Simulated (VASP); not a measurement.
A convergence study with VASP on Yb (fcc): a few settings are varied, all else stays as given below, so the limit is that of these other settings. The cell's lengths are 1 % over those of the tabulated start, so it is off equilibrium.

```xyz
1
Lattice="0.0000 2.7674 2.7674 2.7674 0.0000 2.7674 2.7674 2.7674 0.0000" Properties=species:S:1:pos:R:3 pbc="T T T"
Yb     0.0000     0.0000     0.0000
```

These are PBE GGA, VASP's PBE PAW potentials (set 64) (plane waves; VASP) values and carry that method's errors. The last row used: 900 eV cut-off, 10×10×10 Γ-centred mesh, first-order Methfessel-Paxton smearing of 0.10 eV, potentials Yb_3.

The potentials Yb_2 (divalent) and Yb_3 (trivalent) freeze the 4f electrons in the core, so 4f levels are missing there; the potential Yb treats them as valence electrons. Yb metal is divalent at ambient pressure, so the Yb_3 rows describe a hypothetical trivalent state. Energies of different potentials or hybrids have different zeros.

```json
[
 {"setting": "ENCUT = 300, POTCAR Yb_2", "E (eV/atom)": "-1.4569", "pressure (GPa)": "-0.82", "plane waves": "531"},
 {"setting": "ENCUT = 400, POTCAR Yb_2", "E (eV/atom)": "-1.4572", "pressure (GPa)": "-0.81", "plane waves": "785"},
 {"setting": "ENCUT = 520, POTCAR Yb_2", "E (eV/atom)": "-1.4574", "pressure (GPa)": "-0.80", "plane waves": "1159"},
 {"setting": "ENCUT = 700, POTCAR Yb_2", "E (eV/atom)": "-1.4573", "pressure (GPa)": "-0.80", "plane waves": "1807"},
 {"setting": "ENCUT = 900, POTCAR Yb_2", "E (eV/atom)": "-1.4573", "pressure (GPa)": "-0.80", "plane waves": "2652"},
 {"setting": "ENCUT = 300, POTCAR Yb", "E (eV/atom)": "-3.4205", "pressure (GPa)": "-7.18", "plane waves": "531"},
 {"setting": "ENCUT = 400, POTCAR Yb", "E (eV/atom)": "(withheld)", "pressure (GPa)": "(withheld)", "plane waves": "785"},
 {"setting": "ENCUT = 520, POTCAR Yb", "E (eV/atom)": "-3.5072", "pressure (GPa)": "-3.05", "plane waves": "1159"},
 {"setting": "ENCUT = 700, POTCAR Yb", "E (eV/atom)": "-3.5098", "pressure (GPa)": "-2.56", "plane waves": "1807"},
 {"setting": "ENCUT = 900, POTCAR Yb", "E (eV/atom)": "-3.5110", "pressure (GPa)": "-2.51", "plane waves": "2652"},
 {"setting": "ENCUT = 300, POTCAR Yb_3", "E (eV/atom)": "-4.0030", "pressure (GPa)": "-8.50", "plane waves": "531"},
 {"setting": "ENCUT = 400, POTCAR Yb_3", "E (eV/atom)": "-4.0039", "pressure (GPa)": "-8.50", "plane waves": "785"},
 {"setting": "ENCUT = 520, POTCAR Yb_3", "E (eV/atom)": "-4.0041", "pressure (GPa)": "-8.49", "plane waves": "1159"},
 {"setting": "ENCUT = 700, POTCAR Yb_3", "E (eV/atom)": "-4.0039", "pressure (GPa)": "-8.49", "plane waves": "1807"},
 {"setting": "ENCUT = 900, POTCAR Yb_3", "E (eV/atom)": "-4.0038", "pressure (GPa)": "-8.49", "plane waves": "2652"}
]
```

Task: Some entries are withheld; supply them.

Result: 
- ENCUT = 400, POTCAR Yb, E (eV/atom): -3.4866
- ENCUT = 400, POTCAR Yb, pressure (GPa): -2.87

Left out are rungs that failed or repeat a setting and relaxations that didn't move; long series are thinned to 24 rows.

The compound is Yb in the fcc structure. The cell was not relaxed at this level.
